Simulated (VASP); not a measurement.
Output of a VASP run:

**OSZICAR**
```
       N       E                     dE             d eps       ncg     rms          rms(c)
DAV:   1     0.230265491649E+03    0.23027E+03   -0.11403E+04  4136   0.129E+03
DAV:   2    -0.549243367880E+01   -0.23576E+03   -0.22614E+03  4200   0.401E+02
DAV:   3    -0.249366492409E+02   -0.19444E+02   -0.18670E+02  4944   0.106E+02
DAV:   4    -0.254138838956E+02   -0.47723E+00   -0.47025E+00  4368   0.160E+01
DAV:   5    -0.254229446471E+02   -0.90608E-02   -0.90555E-02  4592   0.242E+00    0.274E+01
DAV:   6    -0.268159549659E+02   -0.13930E+01   -0.38629E+01  4560   0.665E+01    0.226E+01
DAV:   7    -0.230650571190E+02    0.37509E+01   -0.41404E+01  4776   0.709E+01    0.125E+01
DAV:   8    -0.223427603642E+02    0.72230E+00   -0.29746E+00  4160   0.159E+01    0.449E+00
DAV:   9    -0.222359168347E+02    0.10684E+00   -0.42590E-01  4928   0.606E+00    0.120E+00
DAV:  10    -0.222310278991E+02    0.48889E-02   -0.20755E-02  4416   0.125E+00    0.530E-01
DAV:  11    -0.222302014494E+02    0.82645E-03   -0.32984E-03  4424   0.476E-01    0.285E-01
DAV:  12    -0.222300555900E+02    0.14586E-03   -0.24032E-04  4824   0.140E-01    0.159E-01
DAV:  13    -0.222300005902E+02    0.55000E-04   -0.10882E-04  4560   0.759E-02    0.511E-02
DAV:  14    -0.222299945568E+02    0.60334E-05   -0.43091E-05  4504   0.576E-02    0.133E-02
DAV:  15    -0.222299941220E+02    0.43477E-06   -0.10873E-05  4456   0.342E-02    0.115E-02
DAV:  16    -0.222299940661E+02    0.55926E-07   -0.29066E-07  2632   0.552E-03
   1 F= -.22229994E+02 E0= -.22228206E+02  d E =-.357681E-02  mag=    -0.0000     0.0000    -0.0000
       N       E                     dE             ncg
```

OUTCAR:
```
------------------------ aborting loop because EDIFF is reached ----------------------------------------
  FORCE on cell =-STRESS in cart. coord.  units (eV):
  Direction    XX          YY          ZZ          XY          YZ          ZX
  --------------------------------------------------------------------------------------
  Total       -0.0046090     -0.0046090      0.0381864     -0.0000000      0.0000000      0.0000000
  in kB       -0.1604536     -0.1604536      1.3293748     -0.0000000      0.0000000      0.0000000
  external PRESSURE =       0.3361559 kB  Pullay stress =       0.0000000 kB
  volume of cell :       46.02
      direct lattice vectors                 reciprocal lattice vectors
     3.100887954  0.000000000  0.000000000     0.322488273  0.186188708  0.000000000
    -1.550443977  2.685447504  0.000000000     0.000000000  0.372377415  0.000000000
     0.000000000  0.000000000  5.526743090     0.000000000  0.000000000  0.180938391
  FREE ENERGIE OF THE ION-ELECTRON SYSTEM (eV)
  ---------------------------------------------------
  free  energy   TOTEN  =       -22.2299940661 eV

  energy  without entropy=      -22.2264172589  energy(sigma->0) =      -22.22820566

 Ion:    1  E_soc:     -0.0173186

 Ion:    2  E_soc:     -0.0022486

 Ion:    3  E_soc:     -0.0022486
```
(Selected blocks of OUTCAR.)

**POSCAR**
```
VS2
1
    3.1008879541     0.0000000000     0.0000000000
   -1.5504439770     2.6854475045     0.0000000000
   -0.0000000000     0.0000000000     5.5267430904
V S
1 2
Direct
  1.0000000000   0.0000000000   0.0000000000
  0.6666670000   0.3333330000   0.7367160535
  0.3333330000   0.6666670000   0.2632839465
```

Question: Reconstruct the remaining input files.

Answer: This is not unique; one that fits is the input of the run itself, LDA (Ceperley-Alder, Perdew-Zunger) with spin-orbit coupling, plane waves, VASP's LDA PAW potentials (set 64).

File KPOINTS_OPT:
```
k-points along high-symmetry lines
5
Line-mode
Reciprocal
  0.000000   0.000000   0.000000 ! GAMMA
  0.500000   0.000000   0.000000 ! M

  0.500000   0.000000   0.000000 ! M
  0.333333   0.333333   0.000000 ! K

  0.333333   0.333333   0.000000 ! K
  0.000000   0.000000   0.000000 ! GAMMA

  0.000000   0.000000   0.000000 ! GAMMA
  0.000000   0.000000   0.500000 ! A

  0.000000   0.000000   0.500000 ! A
  0.500000   0.000000   0.500000 ! L

  0.500000   0.000000   0.500000 ! L
  0.333333   0.333333   0.500000 ! H

  0.333333   0.333333   0.500000 ! H
  0.000000   0.000000   0.500000 ! A

  0.500000   0.000000   0.500000 ! L
  0.500000   0.000000   0.000000 ! M

  0.333333   0.333333   0.500000 ! H
  0.333333   0.333333   0.000000 ! K
```

KPOINTS:
```
Automatic mesh
0
Gamma
10 10 5
0 0 0
```

### INCAR
```
SYSTEM = VS2
PREC = Accurate
ENCUT = 400
EDIFF = 1E-6
NELM = 100
ALGO = Normal
LREAL = .FALSE.
LASPH = .TRUE.
ISMEAR = 0
SIGMA = 0.05
LMAXMIX = 4
LWAVE = .FALSE.
LCHARG = .FALSE.
LSORBIT = .TRUE.
MAGMOM = 0 0 0 0 0 0 0 0 0
GGA_COMPAT = .FALSE.
```

POTCAR, in this order: V_sv S (LDA.64 set). Program: vasp_ncl.

The structure comes from a computed database's VS2 entry (P-3m1); how it stands against other phases isn't given here. It was relaxed first, which changed the volume by -16 %.
